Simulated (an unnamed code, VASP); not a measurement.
**W2CO2: VASP beside the unnamed code**

One calculation is typed for both programs; each brings its own data sets. How far apart do they land? The structure shown is the start of the unnamed-code relaxation below; VASP solves that cell, so the two are compared at the walk's first step.

Method: plane waves, with VASP 6.6.1 beside it; PBE, in the unnamed code.

## Step 1: Set-up

The cell holds 10 atoms: 2 C, 4 W and 4 O. Cell: a = 3.112 Å, b = 5.390 Å, c = 32.600 Å, α = 90.0°, β = 90.0°, γ = 90.0°. It derives from W2CO2. Vacuum lies along c.

Coordinates:

```cif
data_structure
_symmetry_space_group_name_H-M 'P 1'
_symmetry_Int_Tables_number 1
_cell_length_a 3.1121
_cell_length_b 5.3902
_cell_length_c 32.6000
_cell_angle_alpha 90.000
_cell_angle_beta 90.000
_cell_angle_gamma 90.000
_cell_volume 546.86
loop_
_atom_site_label
_atom_site_type_symbol
_atom_site_fract_x
_atom_site_fract_y
_atom_site_fract_z
_atom_site_occupancy
C1 C 0.00000 0.00669 0.31090 1
C2 C 0.50000 0.49331 0.30260 1
W3 W 0.00000 0.35129 0.34055 1
W4 W 0.50000 0.81538 0.34073 1
W5 W 0.50000 0.14871 0.27295 1
W6 W 0.00000 0.68462 0.27277 1
O7 O 0.50000 0.17014 0.37288 1
O8 O 0.00000 0.66319 0.37800 1
O9 O 0.00000 0.32986 0.24062 1
O10 O 0.50000 0.83681 0.23550 1
```

## Step 2: unnamed code: relaxation, PBE

The unnamed code runs on its PAW soft_1 files.

The two programs are compared at the cell with which this relaxation starts, whose forces are those of its first step.

input.yaml

```yaml
crystal:
  lattice:
    - [3.1120564748, 0.0, 0.0]
    - [-1.0e-10, 5.3902399304, 0.0]
    - [0.0, 0.0, 32.6]
  atoms:
    - { symbol: C, position: [0.0, 0.0066938292, 0.3108978713] }
    - { symbol: C, position: [0.5, 0.4933061708, 0.3025990612] }
    - { symbol: W, position: [0.0, 0.3512868526, 0.340550191] }
    - { symbol: W, position: [0.5, 0.8153798141, 0.3407311713] }
    - { symbol: W, position: [0.5, 0.1487131474, 0.2729467416] }
    - { symbol: W, position: [1.0, 0.6846201859, 0.2727657613] }
    - { symbol: O, position: [0.5, 0.1701430673, 0.372880895] }
    - { symbol: O, position: [1.0, 0.663190266, 0.3779957488] }
    - { symbol: O, position: [0.0, 0.3298569327, 0.2406160376] }
    - { symbol: O, position: [0.5, 0.836809734, 0.2355011838] }
  periodic: [true, true, false]
kpoints:
  mp_grid: { grid: [12, 8, 1] }
hamiltonian:
  xc: pbe
  pseudopotentials: { kind: paw, paw: { folder: soft_1 } }
scf:
  occupations: { method: methfessel_paxton, width: 0.2 }
output:
  forces: true
  stress: true
  eigenvalues: true
  write_density: true
  write_potential: true
  elf: true
  volumetric_format: npy
relax:
  adjacent_minimum: "off"
  f_tol: 0.002
  max_steps: 120
  cell: { stress_2d_tol: 0.005 }
```

Launch:

```bash
dft run input.yaml --threads 4 --pin off --max-ram 16384MiB --backend cpu --events-out ev --progress --plain --runs-dir out
```

Numbers of over 12 decimals in the logs are rounded to 6 here.

Output:

```text
Engine: dft, aarch64-unknown-linux-gnu
Pseudopotentials: kind: paw
Pseudopotential: C, paw, valence charge 4, recommended cutoff 420 eV (normal), soft_1/C.paw
Pseudopotential: W, paw, valence charge 14, recommended cutoff 420 eV (normal), soft_1/W.paw
Pseudopotential: O, paw, valence charge 6, recommended cutoff 420 eV (normal), soft_1/O.paw
Functional definition: PBE
  parameter kappa = 0.804
  parameter beta = 0.066725
  exchange = pbe_x(kappa = kappa, mu = beta*pi^2/3)
  correlation = pbe_c(beta = beta)
Crystal: 10 atoms, lattice volume = 546.856 Å³
Basis set: ecut = 420 eV, 10693 PW (Γ), exchange–correlation on 48×80×450 points (8 copies of the dense FFT grid, shifted against one another)
Bands: 54, of which v1, the nominal top of the filled ones, is band 44 counted from 1 (43 counted from 0)
Symmetry: 4 space group operations
Space group: P21/m (ITA 11), of the structure as read, at distance tolerance 8.2e-5 Å
k-points: 35 of 96
Non-local potential: C, projectors of the file, l = 0: 2, l = 1: 2, l = 2: 1
Non-local potential: W, projectors of the file, l = 0: 3, l = 1: 2, l = 2: 2, l = 3: 1
Non-local potential: O, projectors of the file, l = 0: 2, l = 1: 2, l = 2: 1
PAW form: soft (Blöchl's): semilocal exchange-correlation on the pseudo side does not see the compensation charge
PAW one-centre angular grid: C, 110 points (default); XC on 64 Gauss nodes
PAW one-centre angular grid: W, 590 points (default); XC on 64 Gauss nodes
PAW one-centre angular grid: O, 110 points (default); XC on 64 Gauss nodes
Initial density: superposition of atomic densities (neutral atoms: chi_scale 0, normalization atom)
Initial wavefunctions: pseudopotential atomic-orbital guess
Functional: x = pbe(κ = 0.804, μ = 0.219515), c = pbe(β = 0.066725)
SCF iter   1: F=—  HF=-44324.894778 eV  |F-HF|=—  |Δ(HF+E_count)|=         —  Δρ=7.94e-2  dr2=4.22e1  ethr=3.10e-3  ⟨swp⟩=12.0  Hψ=12817  notcnv=0
preconditioner: auto → LDOS  [metal: Δε(μ)=0.060 eV  Ē_g=10.952 eV  σ=0.200 eV  W_gap=0.24  n_scr=54 (ndim 8)  ℏωp=11.9 eV  f_vac=0.768  D(μ)=1.69/eV (n_scr^D=6)  β→1.0]
SCF iter   2: F=—  HF=-44333.396607 eV  |F-HF|=—  |Δ(HF+E_count)|=    8.50e0  S|Δr|=    0.00e0  Δρ=1.48e-1  dr2=1.38e2  ethr=3.10e-3  ⟨swp⟩=6.9  Hψ=7459  notcnv=0  defer=108  recentre
SCF iter   3: F=—  HF=-44314.714606 eV  |F-HF|=—  |Δ(HF+E_count)|=    1.87e1  S|Δr|=    0.00e0  Δρ=2.04e-2  dr2=3.11e0  ethr=3.10e-3  ⟨swp⟩=5.5  Hψ=7493  notcnv=0  defer=57
SCF iter   4: F=—  HF=-44314.035276 eV  |F-HF|=—  |Δ(HF+E_count)|=   6.79e-1  S|Δr|=    0.00e0  Δρ=3.90e-3  dr2=9.98e-2  ethr=3.10e-3  ⟨swp⟩=3.3  Hψ=3860  notcnv=0  defer=64
SCF iter   5: F=—  HF=-44314.024421 eV  |F-HF|=—  |Δ(HF+E_count)|=   1.09e-2  S|Δr|=    0.00e0  Δρ=1.24e-3  dr2=9.70e-3  ethr=1.13e-4  ⟨swp⟩=3.6  Hψ=4747  notcnv=0  defer=62
SCF iter   6: F=—  HF=-44314.022605 eV  |F-HF|=—  |Δ(HF+E_count)|=   1.82e-3  S|Δr|=    0.00e0  Δρ=3.44e-4  dr2=3.27e-4  ethr=1.10e-5  ⟨swp⟩=3.4  Hψ=4268  notcnv=0  defer=62
SCF iter   7: F=—  HF=-44314.022774 eV  |F-HF|=—  |Δ(HF+E_count)|=   1.69e-4  S|Δr|=    0.00e0  Δρ=1.66e-4  dr2=1.95e-4  ethr=3.71e-7  ⟨swp⟩=3.2  Hψ=4422  notcnv=0  defer=62
SCF iter   8: F=—  HF=-44314.022744 eV  |F-HF|=—  |Δ(HF+E_count)|=   2.97e-5  S|Δr|=    0.00e0  Δρ=6.82e-5  dr2=4.19e-5  ethr=2.22e-7  ⟨swp⟩=3.3  Hψ=3865  notcnv=0  defer=62
SCF iter   9: F=—  HF=-44314.022514 eV  |F-HF|=—  |Δ(HF+E_count)|=   2.30e-4  S|Δr|=    0.00e0  Δρ=1.88e-5  dr2=1.85e-6  ethr=4.76e-8  ⟨swp⟩=3.1  Hψ=3909  notcnv=0  defer=62
iter 10 did not close the SCF: its close was put off until two iterations running show no level that it waits for move by more than its bar (scf_convergence_deferred on its scf_iter line)
SCF iter  10: F=-44314.022515 eV  HF=-44314.022515 eV  |F-HF|=5.84e-8  |Δ(HF+E_count)|=   5.59e-7  S|Δr|=    0.00e0  Δρ=4.05e-6  dr2=8.44e-8  ethr=1.14e-10  ⟨swp⟩=30.9  Hψ=28863  notcnv=0
iter 11 did not close the SCF: its close was put off until two iterations running show no level that it waits for move by more than its bar (scf_convergence_deferred on its scf_iter line)
SCF iter  11: F=-44314.022515 eV  HF=-44314.022515 eV  |F-HF|=3.42e-8  |Δ(HF+E_count)|=   6.52e-8  S|Δr|=    0.00e0  Δρ=8.08e-7  dr2=3.64e-9  ethr=9.59e-11  ⟨swp⟩=14.1  Hψ=20522  notcnv=0
SCF iter  12: F=-44314.022515 eV  HF=-44314.022515 eV  |F-HF|=1.43e-8  |Δ(HF+E_count)|=   2.13e-8  S|Δr|=    0.00e0  Δρ=2.67e-7  dr2=2.89e-10  ethr=4.14e-12  ⟨swp⟩=12.5  Hψ=17993  notcnv=0
SCF 1 converged in 12 iterations: F = -44314.022515 eV  dr2 = 2.89e-10
  greatest PAW one-centre occupation: 0.999 electrons in one spin orbital (limit 2), on the W atom at site 4 (counted from 0), in its partial waves of l = 0
[...]
SCF iter   7: F=—  HF=-44314.234438 eV  |F-HF|=—  |Δ(HF+E_count)|=  3.13e-10  S|Δr|=    0.00e0  Δρ=6.12e-8  dr2=1.89e-11  ethr=1.91e-14 (applied; sched 1.00e-12)  ⟨swp⟩=3.2  Hψ=4432  notcnv=0
SCF iter   8: F=-44314.234438 eV  HF=-44314.234438 eV  |F-HF|=1.53e-10  |Δ(HF+E_count)|=  8.00e-11  S|Δr|=    0.00e0  Δρ=6.33e-9  dr2=1.71e-13  ethr=1.00e-12  ⟨swp⟩=12.7  Hψ=14570  notcnv=0
SCF 31 converged in 8 iterations: F = -44314.234438 eV  dr2 = 1.71e-13
relax step  31: F+E_penalty+E_count = -44314.23443812 eV  Δ(F+E_penalty+E_count) = +2.553e-6 eV  max|allowed force component| = 1.941e-4 eV/Å  Δτ_max = 0.0000 Å  P = +0.000 N/m  Ω = 505.868 Å³  fix = [c, alpha, beta]  reactions: c +0.000 N/m; alpha -0.000 N/m/rad  stress off target by 1.27e-3 N/m on what of the cell is left free  SCF on the basis re-selected at this cell (its energy is not comparable with the rows above)  (8 SCF iters)
basis re-selected at this cell: Δ(F+E_penalty+E_count) = +2.553e-6 eV, ΔP = -0.000 N/m vs the last step (what re-selecting the basis moved, of the pressure what is left beyond the Pulay correction that the steps carried, after the strain that the cell walked since its last selection, with what the two solves' SCF thresholds leave and, on support functions, any second-order correction that the steps lacked; it is no m [...]
WARN: The output density's exchange-correlation potential varies sharply where the density is thin. Do not read a vacuum level from v_tot or v_xc, or from such a field of the output density. On a cell that repeats whose density bears no net charge and no dipole along the vacuum's axis use v_es (v_loc + v_h of the components); under efield.dipole_correction with no amplitude use v_es + v_field, which holds any externa [...]
SCF converged after 8 iterations
Stability not checked: this state was not tested for a lower state beside it, because cold or Methfessel-Paxton smearing, or corrected tetrahedra, fill the levels in a way that the test cannot read (fill_not_monotonic; see scf.lower_state_search)
Free energy (F): -44314.234438 eV
Harris-Foulkes:  -44314.234438 eV  (|F-HF|=1.53e-10)
Internal energy: -44314.241590 eV  (E = F + TS)
E sigma→0 (E₀):  -44314.236226 eV
Entropy (-TS):   0.007152 eV (0.715 meV/atom)
Fermi energy:    -6.619932 eV
--- Per-component energies (eV) ---
  E_band       = -2510.649407
  E_kinetic    = 2530.493059
  E_local      = -282793.789342  (includes V_loc(G=0)·N_el)
  E_nonlocal   = 153.547410
  E_hartree    = 139918.261858
  E_xc         = -1449.812757
  E_vxc        = -1405.050729  (∫ρ·V_xc dr)
  E_paw        = -35158.306021  (= ΣΔE_a)
  E_vpaw       = -832.377238  (= ΣTr[D̂ρ^β])
  E_aug_tail   = 0.003607  (compensation charges beyond the density's cutoff)
  E_ewald      = 132485.360597
  E_smearing   = 0.007152  (= −TS)
  E_closure    = -0.000000  (closes the sum)
  Σ components = -44314.234438   (vs F -44314.234438, Δ=0.00e0)
--- Forces (eV/Å), atoms counted from 1 ---
  atom   1  C     -0.00000000     0.00010882     0.00000832
  atom   2  C      0.00000000    -0.00010882    -0.00000832
  atom   3  W      0.00000000    -0.00019353     0.00019410
  atom   4  W      0.00000000    -0.00002787    -0.00013249
  atom   5  W     -0.00000000     0.00019353    -0.00019410
  atom   6  W     -0.00000000     0.00002787     0.00013249
  atom   7  O      0.00000000    -0.00010144     0.00012763
  atom   8  O      0.00000000    -0.00009882     0.00000126
  atom   9  O     -0.00000000     0.00010144    -0.00012763
  atom  10  O     -0.00000000     0.00009882    -0.00000126
  max |Σ_I F_I| component: 9.53e-21 eV/Å
--- 2D stress c σ (N/m, compression-positive) ---
       -0.001106      -0.000000      -0.000000
       -0.000000       0.001267       0.000000
       -0.000000       0.000000       0.000000
  P = ½ c Tr σ = 0.0001 N/m
--- Band table (eV; the first three rows and the last of 35) ---
  k-point 0: bands = [... 40 lower, -8.2408, -7.5914, -7.3222, -6.5905, -6.4086, -5.9802, -5.0627, -4.9850, ... 6 higher]
  k-point 1: bands = [... 40 lower, -8.3105, -7.5252, -7.3276, -6.5873, -6.3604, -6.0560, -5.5118, -4.8339, ... 6 higher]
  k-point 2: bands = [... 40 lower, -8.3865, -7.4672, -7.3632, -6.6377, -6.3068, -6.2400, -5.9247, -4.7567, ... 6 higher]
  k-point 34: bands = [... 40 lower, -8.4043, -8.4043, -6.9647, -6.9647, -4.4737, -4.4737, -4.0437, -4.0437, ... 6 higher]
--- Relaxed structure (28 steps of the walk, 22 accepted, 3 SCFs on fresh bases) ---
  F+E_penalty+E_count = -44314.23443812 eV   max|allowed force component| = 1.941e-4 eV/Å   (the final SCF, on the basis selected at the relaxed cell)
  cell:  # Å, volume = 505.8675 Å³
    - [3.007933, 2.790166014646601e-11, 0]
    - [-4.785341666968214e-11, 5.158828, 0]
    - [0, 0, 32.6]
  atoms:
    - { symbol: C, position: [0, 0.00560462, 0.310907] }
    - { symbol: C, position: [0.5, 0.494395, 0.302589] }
    - { symbol: W, position: [0, 0.389954, 0.344850] }
    - { symbol: W, position: [0.500000, 0.814115, 0.348364] }
    - { symbol: W, position: [0.5, 0.110046, 0.268647] }
    - { symbol: W, position: [1.000000, 0.685885, 0.265132] }
    - { symbol: O, position: [0.5, 0.186182, 0.375813] }
    - { symbol: O, position: [1.0, 0.705110, 0.387985] }
    - { symbol: O, position: [0, 0.313818, 0.237684] }
    - { symbol: O, position: [0.5, 0.794890, 0.225512] }
```

The job ended after 15 min (4 threads of Arm Neoverse V1, shared host; peak memory 1.5 GiB).

The column dr2 measures how far the density is from self-consistency, as an energy; F and HF (Harris–Foulkes) agree once it is small.

(Part 1 of 2 ends here.)

[Lines on the potential files, build, host, timing and source positions are cut from VASP's logs without a mark.]

[Logs are printed without paths, hosts, clocks, repeated set-up lines and the standing remarks that a program may print on its own settings, such as how far it seeks lower states.]

[Hosts, paths, dates, database ids (printed as entryN), source tags and the programs' standing remarks are cut or masked in the printed files.]

[VASP runs that did not converge can be left out without a line of their own.]
